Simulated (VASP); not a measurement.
Calculation: PBE GGA, VASP's PBE PAW potentials (set 64) (plane waves; VASP).

VASP ran on this input.

File KPOINTS:
```
Automatic mesh
0
Gamma
16 16 9
0 0 0
```

POSCAR:
```
Zr
1.0
  3.2058660000   0.0000000000   0.0000000000
 -1.6029330000   2.7763610000   0.0000000000
  0.0000000000   0.0000000000   5.1189460000
Zr
2
Cart
 -0.0000016029   1.8509082588   1.2797365000
  1.6029346029   0.9254527412   3.8392095000
```

**INCAR**
```
! general
SYSTEM   =  Zr
PREC     =  Accurate
ENCUT    =  300
LREAL    =  .False.   ! projection in real space or not
LASPH    =  .True.   ! aspherical one-centre terms

! electronic loop
EDIFF    =  1E-6
NELM     =  100
ALGO     =  Normal   ! blocked Davidson
LMAXMIX  =  4

! smearing
ISMEAR   =  -1
SIGMA    =  0.1   ! width (eV)

! functional
GGA      =  PE

! ions
ISIF     =  2   ! forces and stress, cell fixed

! output
LWAVE    =  .False.
LCHARG   =  .False.
```

POTCAR, in this order: Zr_sv (PBE.64 set). Program: vasp_std.

The resulting files:

OSZICAR:
```
       N       E                     dE             d eps       ncg     rms          rms(c)
DAV:   1     0.141743628406E+03    0.14174E+03   -0.10654E+04  4984   0.101E+03
DAV:   2    -0.645318952788E+01   -0.14820E+03   -0.14697E+03  6072   0.321E+02
DAV:   3    -0.176062698244E+02   -0.11153E+02   -0.11103E+02  9184   0.594E+01
DAV:   4    -0.177386222705E+02   -0.13235E+00   -0.13230E+00  5168   0.772E+00
DAV:   5    -0.177419894389E+02   -0.33672E-02   -0.33669E-02  7208   0.810E-01    0.148E+01
DAV:   6    -0.171640804029E+02    0.57791E+00   -0.88720E-01  4960   0.828E+00    0.595E+00
DAV:   7    -0.170408018817E+02    0.12328E+00   -0.57802E-01  6456   0.583E+00    0.106E+00
DAV:   8    -0.170439087655E+02   -0.31069E-02   -0.36714E-02  7240   0.156E+00    0.235E-01
DAV:   9    -0.170438426638E+02    0.66102E-04   -0.98088E-04  5648   0.273E-01    0.442E-02
DAV:  10    -0.170437616988E+02    0.80965E-04   -0.24638E-05  7088   0.332E-02    0.164E-02
DAV:  11    -0.170437393281E+02    0.22371E-04   -0.56264E-06  5272   0.223E-02    0.609E-03
DAV:  12    -0.170437410658E+02   -0.17377E-05   -0.40245E-07  3568   0.561E-03    0.222E-03
DAV:  13    -0.170437411470E+02   -0.81255E-07   -0.68279E-08  3112   0.261E-03
   1 F= -.17043741E+02 E0= -.17009571E+02  d E =-.683408E-01
```

File OUTCAR:
```
------------------------ aborting loop because EDIFF is reached ----------------------------------------
  FORCE on cell =-STRESS in cart. coord.  units (eV):
  Direction    XX          YY          ZZ          XY          YZ          ZX
  --------------------------------------------------------------------------------------
  Total        0.5104778      0.5104776      0.6886054      0.0000000     -0.0000000      0.0000000
  in kB       17.9508730     17.9508678     24.2147052      0.0000000     -0.0000000      0.0000000
  external PRESSURE =      20.0388153 kB  Pullay stress =       0.0000000 kB
  volume of cell :       45.56
      direct lattice vectors                 reciprocal lattice vectors
     3.205866000  0.000000000  0.000000000     0.311928197  0.180091854  0.000000000
    -1.602933000  2.776361000  0.000000000     0.000000000  0.360183708  0.000000000
     0.000000000  0.000000000  5.118946000     0.000000000  0.000000000  0.195352715
 POSITION                                       TOTAL-FORCE (eV/Angst)
 -----------------------------------------------------------------------------------
     -0.00000      1.85091      1.27974         0.000000      0.000000      0.000000
      1.60293      0.92545      3.83921        -0.000000     -0.000000      0.000000
 -----------------------------------------------------------------------------------
    total drift:                                0.000456     -0.000263      0.000664
  FREE ENERGIE OF THE ION-ELECTRON SYSTEM (eV)
  ---------------------------------------------------
  free  energy   TOTEN  =       -17.0437411470 eV

  energy  without entropy=      -16.9754003770  energy(sigma->0) =      -17.00957076
```
(Selected blocks of OUTCAR.)

At this cut-off the stress carries a Pulay error, which pulls relaxed volumes low.

The structure is hcp Zr from a computed database's entry, with the cell scaled to a compressed size, hence the positive pressure; how it stands against other phases isn't given here. The cell was not relaxed at this level.
